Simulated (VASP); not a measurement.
# RbTlI2 (alpha-NaFeO2 type (invented)) (R-3m) in VASP: further runs, part 2 of 2

VASP 6.6.1. The steps go on from the part before.

## (5) Relaxation of shape and atoms at fixed volume, PBEsol (37.93 Å³/atom)

File INCAR:

```
  PREC = Accurate
  ENCUT = 600
  EDIFF = 1E-6
  ISMEAR = 0
  SIGMA = 0.02
  LREAL = False
  LASPH = True
  NELM = 80
  ALGO = Normal
  ISIF = 4
  LWAVE = False
  LCHARG = False
  GGA = PS
  IBRION = 2
  NSW = 80
  EDIFFG = -0.001
```

File KPOINTS:

```
regular mesh
0
Gamma
  6 6 6
```

File POSCAR:

```
RbTlI2
1.0
    2.3742466926      1.3707719671      7.7700738572
   -2.3742466926      1.3707719671      7.7700738572
    0.0000000000     -2.7415439341      7.7700738572
Rb Tl I
1 1 2
Direct
    1.0000000000      0.0000000000      0.0000000000
    0.5000000000      0.5000000000      0.5000000000
    0.2451592412      0.2451592412      0.2451592412
    0.7548407588      0.7548407588      0.7548407588
```

Potentials or basis: VASP PAW PBE potentials, release 64 (Rb_sv, Tl_d, I).

On the command line:

```sh
cat potpaw_PBE.64/Rb_sv/POTCAR potpaw_PBE.64/Tl_d/POTCAR potpaw_PBE.64/I/POTCAR > POTCAR
mpirun -np 1 vasp_std > vasp.out
```

OUTCAR:

```text
PREC = Accurate
   ENCUT = 600
   EDIFF = 1E-6
   ISMEAR = 0
   LREAL = False
   LASPH = True
   NELM = 80
   ISIF = 4
   GGA = PS
   IBRION = 2
   NSW = 80
   EDIFFG = -0.001

 ion  position               nearest neighbor table
   1  0.000  0.000  0.000-   4 3.43   3 3.43   4 3.43   4 3.43   3 3.43   3 3.43   2 4.75   2 4.75
                             2 4.75   2 4.75   2 4.75   2 4.75
   2  0.500  0.500  0.500-   3 3.30   4 3.30   3 3.30   3 3.30   4 3.30   4 3.30   1 4.75   1 4.75
                             1 4.75   1 4.75   1 4.75   1 4.75
   3  0.245  0.245  0.245-   2 3.30   2 3.30   2 3.30   1 3.43   1 3.43   1 3.43
   4  0.755  0.755  0.755-   2 3.30   2 3.30   2 3.30   1 3.43   1 3.43   1 3.43

  LATTYP: Found a trigonal (rhomboedric) cell.
 ALAT       =     8.2395455511
 COS(alpha) =     0.8339361276

  Lattice vectors:

 A1 = (   2.3742466926,   1.3707719671,   7.7700738572)
 A2 = (  -2.3742466926,   1.3707719671,   7.7700738572)
 A3 = (   0.0000000000,  -2.7415439341,   7.7700738572)

Analysis of symmetry for initial positions (statically):
=====================================================================
 Subroutine PRICEL returns:
 Original cell was already a primitive cell.

 Routine SETGRP: Setting up the symmetry group for a
 trigonal (rhombohedral) supercell.

 Subroutine GETGRP returns: Found 12 space group operations
 (whereof 12 operations were pure point group operations)
 out of a pool of 12 trial point group operations.

The static configuration has the point symmetry D_3d.

Analysis of symmetry for dynamics (positions and initial velocities):
=====================================================================
 Subroutine PRICEL returns:
 Original cell was already a primitive cell.

 Routine SETGRP: Setting up the symmetry group for a
 trigonal (rhombohedral) supercell.

 Subroutine GETGRP returns: Found 12 space group operations
 (whereof 12 operations were pure point group operations)
 out of a pool of 12 trial point group operations.

The dynamic configuration has the point symmetry D_3d.

 Subroutine INISYM returns: Found 12 space group operations
 (whereof 12 operations are pure point group operations),
 and found     1 'primitive' translations

----------------------------------------------------------------------------------------

                                     Primitive cell

  volume of cell :     151.7286

  direct lattice vectors                    reciprocal lattice vectors
     2.374246693  1.370771967  7.770073857     0.210593112  0.121585990  0.042899635
    -2.374246693  1.370771967  7.770073857    -0.210593112  0.121585990  0.042899635
     0.000000000 -2.741543934  7.770073857     0.000000000 -0.243171980  0.042899635

  length of vectors
     8.239545551  8.239545551  8.239545551     0.246927096  0.246927096  0.246927096

  position of ions in fractional coordinates (direct lattice)
     0.000000000  0.000000000  0.000000000
     0.500000000  0.500000000  0.500000000
     0.245159241  0.245159241  0.245159241
     0.754840759  0.754840759  0.754840759

  ion indices of the primitive-cell ions
   primitive index   ion index
                 1           1
                 2           2
                 3           3
[... 67 lines left out ...]
   ISPIN  =      1    spin polarized calculation?
   LNONCOLLINEAR =      F non collinear calculations
   LSORBIT =      F    spin-orbit coupling
   LASPH  =      T    aspherical Exc in radial PAW
   ENCUT  =  600.0 eV  44.10 Ry    6.64 a.u.  16.46 16.46 16.46*2*pi/ulx,y,z
   NELM   =     80;   NELMIN=  2; NELMDL= -5     # of ELM steps
   EDIFF  = 0.1E-05   stopping-criterion for ELM
   LREAL  =      F    real-space projection
   EDIFFG = -.1E-02   stopping-criterion for IOM
   NSW    =     80    number of steps for IOM
   IBRION =      2    ionic relax: 0-MD 1-quasi-New 2-CG
   NFREE  =      1    steps in history (QN), initial steepest desc. (CG)
   ISIF   =      4    stress and relaxation
   ISYM   =      2    0-nonsym 1-usesym 2-fastsym
   POTIM  = 0.5000    time-step for ionic-motion
   TEBEG  =    0.0;   TEEND  =   0.0 temperature during run
   PSTRESS=    0.0 pullay stress
   NELECT =      36.0000    total number of electrons
   NUPDOWN=      -1.0000    fix difference up-down
   EMIN   =  10.00;   EMAX   =-10.00  energy-range for DOS
   EFERMI =   0.00;   METHOD = LEGACY
   ISMEAR =     0;   SIGMA  =   0.02  broadening in eV -4-tet -1-fermi 0-gaus
   EFERMI_NEDOS =   21; number of points for ismear=-14 and -15
   IALGO  =     38    algorithm
   IMIX   =      4    mixing-type and parameters
     AMIX     =   0.40;   BMIX     =  1.00
     AMIX_MAG =   1.60;   BMIX_MAG =  1.00
  volume/ion in A,a.u.               =      37.93       255.98
  Fermi-wavevector in a.u.,A,eV,Ry     =   1.013491  1.915220 13.975412  1.027164
  Thomas-Fermi vector in A             =   2.146663
   LORBIT       =      0    0 simple, 1 ext, 2 COOP (PROOUT), +10 PAW based schemes
   GGA     = PS    functional components
   LHFCALC =     F    Hartree Fock is set to
   AEXX    =    0.0000 exact exchange contribution
   IVDW    =     0    specifies the selected vdW correction
   LEPSILON=     F    determine dielectric tensor
   LRPA    =     F    only Hartree local field effects (RPA)
 conjugate gradient relaxation of ions
 non-spin polarized calculation
 Gauss-broadening in eV      SIGMA  =   0.02
  energy-cutoff  :      600.00
  volume of cell :      151.73
 maximum number of plane-waves:      5113
 NGX is ok and might be reduce to    70
   NGX = 33   NGY = 33   NGZ = 33

--------------------------------------- Ionic step        1  -------------------------------------------

 number of electron      35.9999999 magnetization

 Free energy of the ion-electron system (eV)
  ---------------------------------------------------
  ext. energy  EPLUGINS =         0.00000000
  ---------------------------------------------------
  free energy    TOTEN  =       -10.99938502 eV

  energy without entropy =      -10.99938502  energy(sigma->0) =      -10.99938502

------------------------ aborting loop because EDIFF is reached ----------------------------------------

  FORCE on cell =-STRESS in cart. coord.  units (eV):
  Direction    XX          YY          ZZ          XY          YZ          ZX
  --------------------------------------------------------------------------------------
  -------------------------------------------------------------------------------------
  Total        3.3848698      3.3848698      3.4369443      0.0000000      0.0000000      0.0000000
  in kB       35.7425136     35.7425136     36.2923943      0.0000000      0.0000000      0.0000000
  external PRESSURE =      35.9258072 kB  Pullay stress =       0.0000000 kB
[... 95 lines left out ...]
  FREE ENERGIE OF THE ION-ELECTRON SYSTEM (eV)
  ---------------------------------------------------
  free  energy   TOTEN  =       -11.0013111970 eV

  energy  without entropy=      -11.0013111970  energy(sigma->0) =      -11.00131120

[... ionic steps 4 to 12 ...]

--------------------------------------- Ionic step       13  -------------------------------------------

 number of electron      35.9999999 magnetization

------------------------ aborting loop because EDIFF is reached ----------------------------------------
[... 71 lines left out ...]
--------------------------------------- Ionic step       15  -------------------------------------------

 number of electron      35.9999999 magnetization

 Free energy of the ion-electron system (eV)
  ---------------------------------------------------
  ext. energy  EPLUGINS =         0.00000000
  ---------------------------------------------------
  free energy    TOTEN  =       -11.00332959 eV

  energy without entropy =      -11.00332959  energy(sigma->0) =      -11.00332959

 E-fermi :   2.5821     XC(G=0):  -8.4912

 val. band max:        2.4536665931   @ k =   0.5000   0.5000   0.5000
 cond. band min:       5.1603773541   @ k =   0.5000   0.5000   0.5000
 fundamental gap:      2.7067107610
 Fermi energy:         2.5820898800

 k-point     1 :       0.0000    0.0000    0.0000
  band No.  band energies     occupation
      1     -23.2990      2.00000
      2      -9.5527      2.00000
      3      -9.4984      2.00000
      4      -7.4532      2.00000
      5      -7.4532      2.00000
      6      -7.4362      2.00000
[... 589 lines left out ...]
     21       7.0148      0.00000
     22       7.1347      0.00000

 [... further k-points ...]

------------------------ aborting loop because EDIFF is reached ----------------------------------------

  FORCE on cell =-STRESS in cart. coord.  units (eV):
  Direction    XX          YY          ZZ          XY          YZ          ZX
  --------------------------------------------------------------------------------------
  -------------------------------------------------------------------------------------
  Total        3.2946384      3.2946384      3.2912812      0.0000000      0.0000000     -0.0000000
  in kB       34.7897166     34.7897166     34.7542653      0.0000000      0.0000000     -0.0000000
  external PRESSURE =      34.7778995 kB  Pullay stress =       0.0000000 kB
[... 19 lines left out ...]
  FREE ENERGIE OF THE ION-ELECTRON SYSTEM (eV)
  ---------------------------------------------------
  free  energy   TOTEN  =       -11.0033295928 eV

  energy  without entropy=      -11.0033295928  energy(sigma->0) =      -11.00332959

 reached required accuracy - stopping structural energy minimisation
```

OSZICAR:

```text
N       E                     dE             d eps       ncg     rms          rms(c)
DAV:   1     0.225391892560E+03    0.22539E+03   -0.17428E+04  1408   0.158E+03
DAV:   2     0.443560916241E+01   -0.22096E+03   -0.21622E+03  1776   0.271E+02
[... 117 lines left out ...]
       N       E                     dE             d eps       ncg     rms          rms(c)
DAV:   1    -0.110032997663E+02   -0.13469E-04   -0.19831E-02  1408   0.675E-01    0.607E-02
DAV:   2    -0.110033490705E+02   -0.49304E-04   -0.86804E-04  1582   0.142E-01    0.292E-02
DAV:   3    -0.110033353029E+02    0.13768E-04   -0.21157E-05  1722   0.372E-02    0.188E-02
DAV:   4    -0.110033294966E+02    0.58064E-05   -0.14227E-05  1582   0.310E-02    0.515E-03
DAV:   5    -0.110033295928E+02   -0.96291E-07   -0.24745E-06  1430   0.948E-03
  15 F= -.11003330E+02 E0= -.11003330E+02  d E =-.210893E-04
```

Wall time 31 min (1 thread of Intel Xeon 6975P-C (Granite Rapids), shared host); peak memory 0.88 GiB.

Results:

```
Free energy               : -11.0033 eV
Energy gained by relaxing : 1.0 meV/atom
Ionic steps               : 15
Pressure after relaxing   : 3.5 GPa
Band gap on the k mesh    : 2.71 eV
```

The path:
| step | energy change (eV) | largest force (eV/Å) | pressure (GPa) | volume (Å³) |
| --- | --- | --- | --- | --- |
| 1 | 0.0000 | 0.0835 | 3.59 | 151.73 |
| 2 | -0.0007 | 0.0698 | 3.58 | 151.73 |
| 3 | -0.0019 | 0.0283 | 3.56 | 151.73 |
| 4 | -0.0015 | 0.0555 | 3.53 | 151.73 |
| 5 | -0.0022 | 0.0038 | 3.56 | 151.73 |
| 6 | -0.0023 | 0.0039 | 3.55 | 151.73 |
| 7 | -0.0026 | 0.0043 | 3.55 | 151.73 |
| 8 | -0.0031 | 0.0055 | 3.54 | 151.73 |
| 9 | -0.0038 | 0.0074 | 3.50 | 151.73 |
| 10 | -0.0029 | 0.0120 | 3.38 | 151.73 |
| 11 | -0.0039 | 0.0080 | 3.49 | 151.73 |
| 12 | -0.0039 | 0.0089 | 3.47 | 151.73 |
| 13 | -0.0039 | 0.0088 | 3.48 | 151.73 |
| 14 | -0.0039 | 0.0123 | 3.48 | 151.73 |
| 15 | -0.0039 | 0.0004 | 3.48 | 151.73 |

Final structure:
```
CELL_PARAMETERS angstrom
2.32733 1.34369 8.08648
-2.32733 1.34369 8.08648
0.00000 -2.68737 8.08648
ATOMIC_POSITIONS crystal
Rb 0.00000 0.00000 0.00000
Tl 0.50000 0.50000 0.50000
I 0.24636 0.24636 0.24636
I 0.75364 0.75364 0.75364
```

Caveat: the PAW data sets were made with another functional, which shifts forces and pressure a little; spin-orbit coupling is left out, which moves the levels of the heavy elements. A k mesh can miss the band edges.

## (6) Overview

| task | cell | cutoff (eV) | smearing | gap on the mesh (eV) | pressure (GPa) | largest force (eV/Å) |
| --- | --- | --- | --- | --- | --- | --- |
| single point | a = 8.528 Å, angles 31.7°, 4 atoms, atomic positions A | 520 | gaussian 0.02 eV | 2.71 | 3.5 | 0.01 |
| single point | a = 8.528 Å, angles 31.7°, 4 atoms, atomic positions A | 520 | gaussian 0.01 eV | 2.71 | 3.5 | 0.01 |
| single point | a = 8.615 Å, angles 33.5°, 4 atoms, atomic positions B | 520 | gaussian 0.01 eV | 2.88 | 0.5 | 0.01 |
| relaxation of shape and atoms at fixed volume | relaxed from a = 8.240 Å, angles 33.5°, 4 atoms, atomic positions C | 600 | gaussian 0.02 eV | 2.71 | 3.5 | - |

Alike in all rows: level PBEsol; potentials or basis VASP PAW PBE potentials, release 64 (Rb_sv, Tl_d, I); no spin polarisation; k mesh 6 × 6 × 6.

Caveats: the PAW data sets were made with another functional, which shifts forces and pressure a little; spin-orbit coupling is left out, which moves the levels of the heavy elements; the cell stands under pressure (at least some runs).

Absolute energies hang on the potentials; compare differences alone.
